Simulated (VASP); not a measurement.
Computed with PBE GGA, VASP's PBE PAW potentials (set 64) (plane waves; VASP).

VASP input:

**POSCAR**
```
MnSb
1
    4.0794140863    -7.0657526214    -0.0000000000
    2.0397070431     3.5328763107     0.0000000000
   -0.0000000000     0.0000000000     5.5961433072
Mn Sb
4 4
Direct
  0.0000000000   0.0000000000   0.5000000000
  0.5000000000   0.0000000000   0.5000000000
  0.0000000000   0.0000000000   0.0000000000
  0.5000000000   0.0000000000   0.0000000000
  0.1666665000   0.6666670000   0.2500000000
  0.6666665000   0.6666670000   0.2500000000
  0.3333335000   0.3333330000   0.7500000000
  0.8333335000   0.3333330000   0.7500000000
```

**KPOINTS**
```
kpoints
0
G
 5 10 6
```

**INCAR**
```
# general
SYSTEM =MnSb
PREC   =Accurate
ENCUT  =400
LREAL  =.False.
LASPH  =.True.

# electronic loop
EDIFF  =1E-6
NELM   =100
ALGO   =Normal
LMAXMIX=4

# smearing
ISMEAR =0
SIGMA  =0.05

# functional
GGA    =PE

# spin
ISPIN  =2
MAGMOM =3.2 -3.2 3.2 -3.2 0.0 0.0 0.0 0.0

# ions
ISIF   =2

# output
LWAVE  =.False.
LCHARG =.False.
LORBIT =11
```

POTCAR, in this order: Mn_pv Sb (PBE.64 set). Program: vasp_std.

Output

**OUTCAR**
```
 ion  position               nearest neighbor table
   1  0.000  0.000  0.500-   5 2.74   8 2.74   5 2.74   8 2.74   6 2.74   7 2.74   3 2.80   3 2.80
  LATTYP: Found a simple orthorhombic cell.
 ALAT       =     4.0794141550
 B/A-ratio  =     1.3718007279
 C/A-ratio  =     1.7320507881
 Subroutine PRICEL returns following result:
  LATTYP: Found a hexagonal cell.
 ALAT       =     4.0794141551
 C/A-ratio  =     1.3718007279
 Subroutine GETGRP returns: Found  8 space group operations
The static configuration has the point symmetry C_2h.
 The point group associated with its full space group is D_2h.
The dynamic configuration has the point symmetry C_2h.
The overall configuration has the point symmetry C_2h.
 Subroutine INISYM returns: Found  8 space group operations
 Subroutine IBZKPT returns following result:
 Found     72 irreducible k-points:

 Following reciprocal coordinates:
            Coordinates               Weight
  0.000000  0.000000  0.000000      1.000000
  0.200000 -0.000000  0.000000      2.000000
  0.400000 -0.000000  0.000000      2.000000
 -0.000000  0.100000  0.000000      4.000000
  0.200000  0.100000  0.000000      4.000000
  0.400000  0.100000  0.000000      2.000000
 -0.000000  0.200000  0.000000      4.000000
  0.200000  0.200000  0.000000      4.000000
 -0.200000  0.200000  0.000000      2.000000
 -0.000000  0.300000  0.000000      4.000000
  0.200000  0.300000  0.000000      2.000000
 -0.400000  0.300000  0.000000      4.000000
 -0.000000  0.400000  0.000000      4.000000
  0.400000  0.400000  0.000000      4.000000
 -0.400000  0.400000  0.000000      2.000000
  0.000000  0.500000  0.000000      1.000000
  0.200000  0.500000  0.000000      2.000000
  0.400000  0.500000  0.000000      2.000000
  0.000000  0.000000  0.166667      2.000000
  0.200000 -0.000000  0.166667      4.000000
  0.400000 -0.000000  0.166667      4.000000
 -0.000000  0.100000  0.166667      8.000000
  0.200000  0.100000  0.166667      8.000000
  0.400000  0.100000  0.166667      4.000000
 -0.000000  0.200000  0.166667      8.000000
  0.200000  0.200000  0.166667      8.000000
 -0.200000  0.200000  0.166667      4.000000
 -0.000000  0.300000  0.166667      8.000000
  0.200000  0.300000  0.166667      4.000000
 -0.400000  0.300000  0.166667      8.000000
 -0.000000  0.400000  0.166667      8.000000
  0.400000  0.400000  0.166667      8.000000
 -0.400000  0.400000  0.166667      4.000000
  0.000000  0.500000  0.166667      2.000000
  0.200000  0.500000  0.166667      4.000000
  0.400000  0.500000  0.166667      4.000000
  0.000000  0.000000  0.333333      2.000000
  0.200000 -0.000000  0.333333      4.000000
  0.400000 -0.000000  0.333333      4.000000
 -0.000000  0.100000  0.333333      8.000000
   k-points           NKPTS =     72   k-points in BZ     NKDIM =     72   number of bands    NBANDS=     43
   number of dos      NEDOS =    301   number of ions     NIONS =      8
   total plane-waves  NPLWV =  60480
   dimension x,y,z NGX =    54 NGY =   28 NGZ =   40
   dimension x,y,z NGXF=   108 NGYF=   56 NGZF=   80
   ions per type =               4   4
   PREC   = accura    normal or accurate (medium, high low for compatibility)
   ISTART =      0    job   : 0-new  1-cont  2-samecut
   ICHARG =      2    charge: 1-file 2-atom 10-const
   ISPIN  =      2    spin polarized calculation?
   LNONCOLLINEAR =      F non collinear calculations
   LSORBIT =      F    spin-orbit coupling
   INIWAV =      1    electr: 0-lowe 1-rand  2-diag
   ENCUT  =  400.0 eV  29.40 Ry    5.42 a.u.  13.30  6.65  9.13*2*pi/ulx,y,z
...
```

### OSZICAR
```
       N       E                     dE             d eps       ncg     rms          rms(c)
DAV:   1     0.643270121291E+03    0.64327E+03   -0.33455E+04 14856   0.142E+03
DAV:   2     0.520445128269E+01   -0.63807E+03   -0.62490E+03 13109   0.423E+02
DAV:   3    -0.532366271880E+02   -0.58441E+02   -0.56773E+02 16881   0.126E+02
DAV:   4    -0.559051790152E+02   -0.26686E+01   -0.26189E+01 14853   0.245E+01
DAV:   5    -0.559699314862E+02   -0.64752E-01   -0.64559E-01 15516   0.444E+00    0.209E+01
DAV:   6    -0.587738526258E+02   -0.28039E+01   -0.12382E+02 16446   0.683E+01    0.268E+01
DAV:   7    -0.522898162845E+02    0.64840E+01   -0.46120E+01 16149   0.468E+01    0.897E+00
DAV:   8    -0.525308181322E+02   -0.24100E+00   -0.22348E+00 15035   0.608E+00    0.364E+00
DAV:   9    -0.524934592664E+02    0.37359E-01   -0.49004E-01 16150   0.472E+00    0.170E+00
DAV:  10    -0.525042170409E+02   -0.10758E-01   -0.55997E-02 15409   0.111E+00    0.909E-01
DAV:  11    -0.525073624942E+02   -0.31455E-02   -0.74371E-03 13478   0.405E-01    0.509E-01
DAV:  12    -0.525081946921E+02   -0.83220E-03   -0.48805E-03 15436   0.369E-01    0.260E-01
DAV:  13    -0.525081939938E+02    0.69821E-06   -0.31442E-04 15803   0.916E-02    0.174E-01
DAV:  14    -0.525082332883E+02   -0.39294E-04   -0.17527E-04 13721   0.592E-02    0.680E-02
DAV:  15    -0.525082306419E+02    0.26464E-05   -0.17119E-05 14888   0.182E-02    0.322E-02
DAV:  16    -0.525082293240E+02    0.13179E-05   -0.69689E-06 14630   0.115E-02    0.356E-03
DAV:  17    -0.525082295892E+02   -0.26527E-06   -0.24466E-07  7330   0.346E-03
   1 F= -.52508230E+02 E0= -.52505309E+02  d E =-.584113E-02  mag=    -0.0000
```

**OUTCAR**
```
------------------------ aborting loop because EDIFF is reached ----------------------------------------
  FORCE on cell =-STRESS in cart. coord.  units (eV):
  Direction    XX          YY          ZZ          XY          YZ          ZX
  --------------------------------------------------------------------------------------
  Total       -1.5065156     -2.3801973     -2.1254252     -0.7566305      0.0000000      0.0000000
  in kB      -14.9637062    -23.6416890    -21.1111245     -7.5153528      0.0000000      0.0000000
  external PRESSURE =     -19.9055066 kB  Pullay stress =       0.0000000 kB
  volume of cell :      161.30
      direct lattice vectors                 reciprocal lattice vectors
     4.079414086 -7.065752621  0.000000000     0.122566621 -0.070763870  0.000000000
     2.039707043  3.532876311  0.000000000     0.245133242  0.141527740  0.000000000
     0.000000000  0.000000000  5.596143307     0.000000000  0.000000000  0.178694495
 POSITION                                       TOTAL-FORCE (eV/Angst)
 -----------------------------------------------------------------------------------
      0.00000      0.00000      2.79807        -0.000000      0.000000      0.000000
      2.03971     -3.53288      2.79807        -0.000000      0.000000     -0.000000
      0.00000      0.00000      0.00000        -0.000000      0.000000      0.000000
      2.03971     -3.53288      0.00000        -0.000000      0.000000     -0.000000
      2.03971      1.17763      1.39904        -0.050379      0.029086     -0.000000
      4.07941     -2.35525      1.39904        -0.050379      0.029086     -0.000000
      2.03971     -1.17763      4.19711         0.050379     -0.029086      0.000000
      4.07941     -4.71050      4.19711         0.050379     -0.029086      0.000000
 -----------------------------------------------------------------------------------
    total drift:                                0.000000     -0.000000      0.000000
  FREE ENERGIE OF THE ION-ELECTRON SYSTEM (eV)
  ---------------------------------------------------
  free  energy   TOTEN  =       -52.5082295892 eV

  energy  without entropy=      -52.5023884620  energy(sigma->0) =      -52.50530903

 total charge

# of ion       s       p       d       tot
------------------------------------------
    1        0.280   6.230   5.099  11.609
    2        0.280   6.230   5.099  11.609
    3        0.280   6.230   5.099  11.609
    4        0.280   6.230   5.099  11.609
    5        1.123   1.287   0.052   2.461
    6        1.123   1.287   0.052   2.461
    7        1.123   1.287   0.052   2.461
    8        1.123   1.287   0.052   2.461
--------------------------------------------------
tot          5.612  30.067  20.601  56.280

 magnetization (x)

# of ion       s       p       d       tot
------------------------------------------
    1        0.019   0.019   2.976   3.014
    2       -0.019  -0.019  -2.976  -3.014
    3        0.019   0.019   2.976   3.014
    4       -0.019  -0.019  -2.976  -3.014
    5        0.001  -0.037   0.002  -0.034
    6       -0.001   0.037  -0.002   0.034
    7       -0.001   0.037  -0.002   0.034
    8        0.001  -0.037   0.002  -0.034
--------------------------------------------------
tot          0.000   0.000   0.000   0.000
```
(Selected blocks of OUTCAR.)

File OUTCAR:
```
 val. band max:        8.2633838444   @ k =  -0.4000   0.4000   0.5000

 cond. band min:       8.2776178164   @ k =  -0.2000   0.2000   0.3333


 Fermi energy:         8.2767713197

 spin component 1

 k-point     1 :       0.0000    0.0000    0.0000
  band No.  band energies     occupation
      1     -41.2898      1.00000
      2     -41.2790      1.00000
      3     -41.1417      1.00000
      4     -41.1299      1.00000
      5     -40.9742      1.00000
      6     -40.8601      1.00000
      7     -38.0028      1.00000
      8     -37.9899      1.00000
      9     -37.9416      1.00000
     10     -37.9344      1.00000
     11     -37.9280      1.00000
     12     -37.8021      1.00000
     13      -3.5218      1.00000
     14      -1.4577      1.00000
     15      -0.9461      1.00000
     16      -0.2268      1.00000
     17       2.7639      1.00000
     18       2.9235      1.00000
     19       4.6809      1.00000
     20       4.9377      1.00000
     21       5.1033      1.00000
     22       5.3020      1.00000
     23       5.3092      1.00000
     24       5.3131      1.00000
     25       5.4741      1.00000
     26       5.9570      1.00000
     27       6.0587      1.00000
     28       6.1582      1.00000
     29       6.5142      1.00000
     30       6.7114      1.00000
     31       6.8384      1.00000
     32       7.0252      1.00000
     33       7.3805      1.00000
     34       8.0522      1.00000
     35       8.0813      1.00000
     36       8.3490      0.02056
     37       8.8483      0.00000
     38       8.9950      0.00000
     39       8.9954      0.00000
     40       9.2519      0.00000
     41       9.6403      0.00000
     42       9.8794      0.00000
     43       9.8838      0.00000

 k-point     2 :       0.2000   -0.0000    0.0000
  band No.  band energies     occupation
      1     -41.2899      1.00000
      2     -41.2791      1.00000
      3     -41.1419      1.00000
...
```

Unless said otherwise, spin-orbit coupling is left out, though it shifts the bands of the heavy elements here.

The compound is MnSb in the NiAs type structure. The run sets an antiferromagnetic order in a cell doubled along a1, whereas real MnSb is a ferromagnet. The cell was relaxed beforehand but isn't at equilibrium for this order: a pressure of about -20 kB remains.
